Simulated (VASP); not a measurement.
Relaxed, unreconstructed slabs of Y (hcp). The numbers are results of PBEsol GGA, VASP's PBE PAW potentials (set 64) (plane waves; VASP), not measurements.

Slab and bulk use different k-meshes, so the surface energy is good to a few per cent at best.

### Question
What are the surface energies of the faces (001) [4 atoms] and (100) [6 atoms], and can the two be ranked?

### Answer
(001) [4 atoms] 1.11 J/m², (100) [6 atoms] 1.09 J/m². The difference is within the uncertainty of these slabs, so they can't be ranked.

### Question
And what are their work functions?

### Answer
(001) [4 atoms] 3.28 eV, (100) [6 atoms] 3.39 eV.

Runs of the series that failed, ran out of time, didn't relax or are held back are left out, and each face is given by its thickest slab.

The cell is a thin slab with vacuum, built from Y (hcp).
